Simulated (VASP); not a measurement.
```xyz
4
Lattice="4.5006 0.0000 0.0000 -2.2503 3.8977 0.0000 0.0000 0.0000 5.1077" Properties=species:S:1:pos:R:3 pbc="T T T"
Ba     0.0000     2.5985     5.1026
Ga     2.2503     3.8977     2.1401
Sn     2.2503     1.2992     2.7670
H      4.5006     0.0000     0.4290
```

Method: LDA (Ceperley-Alder, Perdew-Zunger), VASP's LDA PAW potentials (set 64) (plane waves; VASP 6.6.1). Run with 530 eV cut-off, 5×5×4 Γ-centred mesh, Gaussian smearing of 0.050 eV, potentials Ba_sv Ga_d Sn_d H.

Question: Give the elastic stiffness tensor with the ions relaxed (GPa, in the frame of the cell).

Answer: 
```
      xx     yy    zz     yz    xz    xy
--  ----  -----  ----  -----  ----  ----
xx   117   23.4  28.6   18.1   0.0   0.0
yy  23.4    117  28.6  -18.1   0.0   0.0
zz  28.6   28.6  51.6    0.0   0.0   0.0
yz  18.1  -18.1   0.0   39.4   0.0   0.0
xz   0.0    0.0   0.0    0.0  39.4  18.1
xy   0.0    0.0   0.0    0.0  18.1  47.0
```

Question: What does the run give for the Hill bulk modulus, Hill shear modulus, Young's modulus, Poisson's ratio?

Answer: 
The Hill bulk modulus comes out as 46.6 GPa and the Hill shear modulus comes out as 34.4 GPa. The Young's modulus is 82.9 GPa. The Poisson's ratio is 0.204.

The structure comes from a computed database's BaGaSnH entry (P3m1); how it stands against other phases isn't given here. It was relaxed first, which changed the volume by -10 %.
